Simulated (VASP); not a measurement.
**How U changes PrCoO3**

Wanted: how far the results for PrCoO3 hang on the Hubbard correction. The start is a cell from a database of measured crystal structures.

Calculated with VASP 6.6.1; PBEsol, spin-polarised from a ferromagnetic start; plane waves and PAW (Pr, Co, O), in the first sound run; inputs show where later runs differ.

### Step 1. The starting structure

The structure is cubic, space group Pm-3m (No. 221). The conventional cell has a = 3.780 Å, b = 3.780 Å, c = 3.780 Å, α = 90.00°, β = 90.00°, γ = 90.00°. Nearest to Pr lie 12 O at 2.67 Å. Nearest to Co lie 6 O at 1.89 Å. Nearest to O lie 2 Co at 1.89 Å and 4 Pr at 2.67 Å. Farther neighbours and most contacts between anions are not listed.

As a file:

```
Pr Co O
1.0
     3.78000    0.00000    0.00000
     0.00000    3.78000    0.00000
     0.00000    0.00000    3.78000
Pr Co O
1 1 3
Direct
  0.00000 0.00000 0.00000
  0.50000 0.50000 0.50000
  0.50000 0.00000 0.50000
  0.00000 0.50000 0.50000
  0.50000 0.50000 0.00000
```

### Step 2. Series over U, start order fm, U 0

U penalises partly filled orbitals; repeating the run over U shows how far moments and gap depend on it.

Contents of INCAR:

```
SYSTEM = PrCoO3
PREC = Accurate
ENCUT = 480
EDIFF = 1E-06
NELM = 150
ISMEAR = 0
SIGMA = 0.05
LREAL = .FALSE.
ALGO = Normal
GGA = PS
NBANDS = 30
ISPIN = 2
MAGMOM = 2 2 0 0 0
LASPH = .TRUE.
LMAXMIX = 6
AMIX = 0.2
BMIX = 1E-04
AMIX_MAG = 0.8
BMIX_MAG = 1E-04
LORBIT = 11
LWAVE = .FALSE.
LCHARG = .FALSE.
KPAR = 2
NEDOS = 1200
```

Contents of POSCAR:

```
PrCoO3
1.0
    3.7800000000      0.0000000000      0.0000000000
    0.0000000000      3.7800000000      0.0000000000
    0.0000000000      0.0000000000      3.7800000000
Pr Co O
1 1 3
Direct
    0.0000000000      0.0000000000      0.0000000000
    0.5000000000      0.5000000000      0.5000000000
    0.5000000000      0.0000000000      0.5000000000
    0.0000000000      0.5000000000      0.5000000000
    0.5000000000      0.5000000000      0.0000000000
```

Contents of KPOINTS:

```
Automatic mesh
0
Gamma
5 5 5
0 0 0
```

The projector-augmented-wave data sets are Pr, Co and O (PBE family, release 64).

On the command line:

```sh
mpirun -np 2 vasp_std
```

The program printed:

```text
[banner, memory and clock lines left out]
running    2 mpi-ranks, on    1 nodes
 distrk:  each k-point on    1 cores,    2 groups
 distr:  one band on    1 cores,    1 groups

 POSCAR found type information on POSCAR PrCoO
 POSCAR found :  3 types and       5 ions
|                                                                             |
|               ----> ADVICE to this user running VASP <----                  |
|                                                                             |
|     You enforced a specific xc type in the INCAR file but a different       |
|     [... a line on the potential file left out ...]
|     I HOPE YOU KNOW WHAT YOU ARE DOING!                                     |
|                                                                             |

 LDA part: xc-table for (Slater+PW92), standard interpolation
 POSCAR, INCAR and KPOINTS ok, starting setup
 FFT: planning ... GRIDC
 FFT: planning ... GRID_SOFT
 FFT: planning ... GRID
 WAVECAR not read
 entering main loop
       N       E                     dE             d eps       ncg     rms          rms(c)
DAV:   1     0.342223408378E+03    0.34222E+03   -0.17165E+04  1602   0.271E+03
DAV:   2     0.933746797684E+00   -0.34129E+03   -0.30111E+03  1824   0.437E+02
DAV:   3    -0.475940628190E+02   -0.48528E+02   -0.46455E+02  1916   0.193E+02
DAV:   4    -0.494763466295E+02   -0.18823E+01   -0.18116E+01  2126   0.306E+01
DAV:   5    -0.495532042396E+02   -0.76858E-01   -0.75760E-01  1746   0.441E+00    0.361E+01
DAV:   6    -0.604781683065E+02   -0.10925E+02   -0.19355E+02  2048   0.706E+01    0.832E+01
DAV:   7    -0.432742752612E+02    0.17204E+02   -0.87033E+01  2012   0.104E+02    0.466E+01
DAV:   8    -0.408847618892E+02    0.23895E+01   -0.37777E+00  2066   0.152E+01    0.318E+01
DAV:   9    -0.455125270599E+02   -0.46278E+01   -0.54374E+01  2030   0.312E+01    0.668E+01
DAV:  10    -0.445664854693E+02    0.94604E+00   -0.63729E-01  2112   0.571E+00    0.632E+01
DAV:  11    -0.444999086174E+02    0.66577E-01   -0.16698E-02  1988   0.111E+00    0.625E+01
DAV:  12    -0.401452064441E+02    0.43547E+01   -0.75560E+00  1888   0.269E+01    0.142E+01
DAV:  13    -0.401512542220E+02   -0.60478E-02   -0.46348E-01  2126   0.611E+00    0.144E+01
DAV:  14    -0.402692549393E+02   -0.11800E+00   -0.54517E-02  2014   0.312E+00    0.142E+01
DAV:  15    -0.403458615188E+02   -0.76607E-01   -0.22075E-01  1976   0.371E+00    0.965E+00
DAV:  16    -0.404408359092E+02   -0.94974E-01   -0.98766E-01  1778   0.701E+00    0.520E+00
DAV:  17    -0.404498678110E+02   -0.90319E-02   -0.43209E-02  2006   0.185E+00    0.438E+00
DAV:  18    -0.404653622902E+02   -0.15494E-01   -0.14013E-01  1920   0.367E+00    0.466E+00
DAV:  19    -0.404830692292E+02   -0.17707E-01   -0.58563E-02  1916   0.199E+00    0.343E+00
DAV:  20    -0.404832905087E+02   -0.22128E-03   -0.42224E-03  1372   0.712E-01    0.339E+00
DAV:  21    -0.404829719041E+02    0.31860E-03   -0.14344E-02  2022   0.111E+00    0.289E+00
DAV:  22    -0.404679999175E+02    0.14972E-01   -0.13558E-02  1888   0.152E+00    0.235E+00
DAV:  23    -0.404683220510E+02   -0.32213E-03   -0.53181E-03  2032   0.107E+00    0.208E+00
DAV:  24    -0.404720567416E+02   -0.37347E-02   -0.12634E-01  1814   0.241E+00    0.288E+00
DAV:  25    -0.404742915613E+02   -0.22348E-02   -0.11695E-02  2108   0.879E-01    0.181E+00
DAV:  26    -0.404772133598E+02   -0.29218E-02   -0.98634E-04  2080   0.474E-01    0.197E+00
DAV:  27    -0.404813311070E+02   -0.41177E-02   -0.13010E-02  1940   0.109E+00    0.106E+00
DAV:  28    -0.404840151344E+02   -0.26840E-02   -0.20124E-03  2026   0.404E-01    0.799E-01
DAV:  29    -0.404855335205E+02   -0.15184E-02   -0.40625E-03  1978   0.500E-01    0.649E-01
DAV:  30    -0.404865676773E+02   -0.10342E-02   -0.40781E-04  2006   0.232E-01    0.589E-01
DAV:  31    -0.404867769151E+02   -0.20924E-03   -0.42354E-04  1964   0.292E-01    0.422E-01
DAV:  32    -0.404866675539E+02    0.10936E-03   -0.52375E-04  2032   0.174E-01    0.259E-01
DAV:  33    -0.404866863179E+02   -0.18764E-04   -0.78329E-05  2084   0.829E-02    0.170E-01
DAV:  34    -0.404867257792E+02   -0.39461E-04   -0.53997E-05  1954   0.778E-02    0.108E-01
DAV:  35    -0.404867316828E+02   -0.59036E-05   -0.69455E-05  1700   0.564E-02    0.613E-02
DAV:  36    -0.404867340015E+02   -0.23187E-05   -0.72058E-06  1022   0.292E-02    0.326E-02
DAV:  37    -0.404867350139E+02   -0.10124E-05   -0.13792E-06   824   0.161E-02    0.247E-02
DAV:  38    -0.404867353880E+02   -0.37407E-06   -0.11903E-06   688   0.161E-02
   1 F= -.40486735E+02 E0= -.40479931E+02  d E =-.136092E-01  mag=     0.9123
```

It took 46 s on 2 MPI ranks of Intel Xeon Platinum 8488C (Sapphire Rapids), shared host; peak memory 0.37 GiB.

The logs omit lines about the potential files and the build; timing stands in the text.

OUTCAR, selected parts (step 2):

```text
ion  position               nearest neighbor table
   1  0.000  0.000  0.000-   3 2.67   4 2.67   5 2.67   3 2.67   4 2.67   4 2.67   5 2.67   4 2.67
                             3 2.67   5 2.67   3 2.67   5 2.67   2 3.27   2 3.27   2 3.27   2 3.27
   2  0.500  0.500  0.500-   3 1.89   4 1.89   5 1.89   5 1.89   3 1.89   4 1.89   1 3.27   1 3.27
                             1 3.27   1 3.27   1 3.27   1 3.27   1 3.27   1 3.27
   3  0.500  0.000  0.500-   2 1.89   2 1.89   1 2.67   1 2.67   1 2.67   1 2.67
   4  0.000  0.500  0.500-   2 1.89   2 1.89   1 2.67   1 2.67   1 2.67   1 2.67
   5  0.500  0.500  0.000-   2 1.89   2 1.89   1 2.67   1 2.67   1 2.67   1 2.67

  LATTYP: Found a simple cubic cell.
 ALAT       =     3.7800000000

 Subroutine GETGRP returns: Found 48 space group operations
 (whereof 48 operations were pure point group operations)

The static configuration has the point symmetry O_h .

 Found     10 irreducible k-points:

   k-points           NKPTS =     10   k-points in BZ     NKDIM =     10   number of bands    NBANDS=     30

   dimension x,y,z NGX =    28 NGY =   28 NGZ =   28
   dimension x,y,z NGXF=    56 NGYF=   56 NGZF=   56

   ENCUT  =  480.0 eV  35.28 Ry    5.94 a.u.   6.75  6.75  6.75*2*pi/ulx,y,z

   NELECT =      40.0000    total number of electrons

 k-points in reciprocal lattice and weights: Automatic mesh
   0.00000000  0.00000000  0.00000000       0.008
   0.20000000  0.00000000  0.00000000       0.048
   0.40000000  0.00000000  0.00000000       0.048
   0.20000000  0.20000000  0.00000000       0.096
   0.40000000  0.20000000  0.00000000       0.192
   0.40000000  0.40000000  0.00000000       0.096
   0.20000000  0.20000000  0.20000000       0.064
   0.40000000  0.20000000  0.20000000       0.192
   0.40000000  0.40000000  0.20000000       0.192
   0.40000000  0.40000000  0.40000000       0.064

 average (electrostatic) potential at core
       1 -71.7089       2 -80.8856       3 -67.5901       4 -67.5901       5 -67.5901

 E-fermi :   7.9625

 spin component 1
 k-point     1 :       0.0000    0.0000    0.0000
  band No.  band energies     occupation
    ...
     18       6.3175      1.00000
     19       6.3175      1.00000
     20       7.7203      1.00000
     21       7.7203      1.00000
     22       7.8499      0.99927
     23       8.1842      0.00000
     24       8.1843      0.00000
     25       8.1843      0.00000
     26       8.7640      0.00000
     27       8.7641      0.00000
    ...

 k-point     2 :       0.2000    0.0000    0.0000
  band No.  band energies     occupation
    ...
     17       6.3226      1.00000
     18       7.0631      1.00000
     19       7.0632      1.00000
     20       7.7190      1.00000
     21       7.8827      0.98798
     22       8.0024      0.12910
     23       8.1520      0.00000
     24       8.1521      0.00000
     25       8.5109      0.00000
     26       8.6873      0.00000
    ...

 k-point     3 :       0.4000    0.0000    0.0000
  band No.  band energies     occupation
    ...
     18       7.6746      1.00000
     19       7.6747      1.00000
     20       7.7148      1.00000
     21       7.8565      0.99864
     22       7.9375      0.75981
     23       8.1094      0.00002
     24       8.1095      0.00002
     25       8.4016      0.00000
     26       8.7306      0.00000
     27       8.7307      0.00000
    ...

 k-point     4 :       0.2000    0.2000    0.0000
  band No.  band energies     occupation
    ...
     16       5.4002      1.00000
     17       7.0382      1.00000
     18       7.0682      1.00000
     19       7.1652      1.00000
     20       7.9096      0.93243
     21       8.0140      0.07235
     22       8.0201      0.05157
     23       8.1291      0.00000
     24       8.1705      0.00000
     25       8.4802      0.00000
    ...

 k-point     5 :       0.4000    0.2000    0.0000
  band No.  band energies     occupation
    ...
     17       7.0400      1.00000
     18       7.6531      1.00000
     19       7.6947      1.00000
     20       7.8823      0.98830
     21       7.9479      0.65948
     22       8.0360      0.01870
     23       8.0965      0.00008
     24       8.2266      0.00000
     25       8.4441      0.00000
     26       8.5735      0.00000
    ...

 k-point     6 :       0.4000    0.4000    0.0000
  band No.  band energies     occupation
    ...
     18       7.7519      1.00000
     19       7.7726      1.00000
     20       7.9035      0.95243
     21       7.9359      0.77379
     22       7.9540      0.59438
     23       8.0765      0.00063
     24       8.4044      0.00000
     25       8.4096      0.00000
     26       8.4979      0.00000
     27       8.5204      0.00000
    ...

  Total       -3.2871655     -3.2871655     -3.2871655      0.0000000      0.0000000     -0.0000000
  in kB      -97.5117061    -97.5117061    -97.5117061      0.0000000      0.0000000     -0.0000000
  external PRESSURE =     -97.5117061 kB  Pullay stress =       0.0000000 kB

  energy-cutoff  :      480.00
  volume of cell :       54.01
      direct lattice vectors                 reciprocal lattice vectors
     3.780000000  0.000000000  0.000000000     0.264550265  0.000000000  0.000000000
     0.000000000  3.780000000  0.000000000     0.000000000  0.264550265  0.000000000
     0.000000000  0.000000000  3.780000000     0.000000000  0.000000000  0.264550265

 POSITION                                       TOTAL-FORCE (eV/Angst)
 -----------------------------------------------------------------------------------
      0.00000      0.00000      0.00000         0.000000      0.000000      0.000000
      1.89000      1.89000      1.89000         0.000000      0.000000      0.000000
      1.89000      0.00000      1.89000         0.000000      0.000000      0.000000
      0.00000      1.89000      1.89000         0.000000      0.000000      0.000000
      1.89000      1.89000      0.00000         0.000000      0.000000      0.000000
 -----------------------------------------------------------------------------------
    total drift:                                0.000000      0.000000      0.000000

  FREE ENERGIE OF THE ION-ELECTRON SYSTEM (eV)
  ---------------------------------------------------
  free  energy   TOTEN  =       -40.4867353880 eV

  energy  without entropy=      -40.4731262066  energy(sigma->0) =      -40.47993080

 total charge
# of ion       s       p       d       f       tot
--------------------------------------------------
    1        1.936   5.371   0.378   2.094   9.779
    2        0.428   0.683   7.336   0.000   8.447
    3        1.562   3.425   0.000   0.000   4.987
    4        1.562   3.425   0.000   0.000   4.987
    5        1.562   3.425   0.000   0.000   4.987
--------------------------------------------------
tot          7.050  16.328   7.714   2.094  33.186

 magnetization (x)
# of ion       s       p       d       f       tot
--------------------------------------------------
    1       -0.015  -0.038   0.018   1.864   1.830
    2       -0.010  -0.002  -0.895   0.000  -0.907
    3       -0.006  -0.042   0.000   0.000  -0.048
    4       -0.006  -0.042   0.000   0.000  -0.048
    5       -0.006  -0.042   0.000   0.000  -0.048
--------------------------------------------------
tot         -0.044  -0.165  -0.876   1.864   0.778

[... 6 further parts left out ...]
```

The magnetic state follows from one typed start and may not be the lowest. The k-mesh is coarse for a metal. Without U or exact exchange the f electrons of Pr come out too delocalised, which can shrink the cell and pin f bands at the Fermi level. The PAW data sets were made with PBE, which is usual practice but a small mismatch for other functionals. Oxides and halides of Pr and Co are often magnetic insulators, and a metal at this level, without U or exact exchange, may be an artefact, though some of them are metals in fact.

Numbers from this step:

| Item | Value |
| --- | --- |
| electronic cycles | 38 |
| electrons | 40 |
| free energy (TOTEN) | -40.49 eV |
| energy at zero smearing | -40.48 eV |
| Fermi energy | 7.963 eV |
| moment of the cell, from the last line of the log | 0.9123 μB |
| labelled metallic, from the levels on this mesh | yes |

Spin moment in the PAW sphere by atom:

| atom | spin moment in the PAW sphere (μB) |
| --- | --- |
| Pr1 | 1.83 |
| Co2 | -0.91 |
| O3 | -0.05 |
| O4 | -0.05 |
| O5 | -0.05 |

Energy at zero smearing: -40.47993 eV.

(Part 1 of 5 ends here.)

[Lines on the potential files, build, host, timing and source positions are cut from VASP's logs without a mark.]

[Logs are printed without paths, hosts, clocks, repeated set-up lines and the standing remarks that a program may print on its own settings, such as how far it seeks lower states.]

[Hosts, paths, dates, database ids (printed as entryN), source tags and the programs' standing remarks are cut or masked in the printed files.]

[In band tables of VASP the shares of atoms and orbitals are scaled to a sum of 1 inside the atoms' spheres.]

[Runs that stopped without an error message from VASP are left out.]
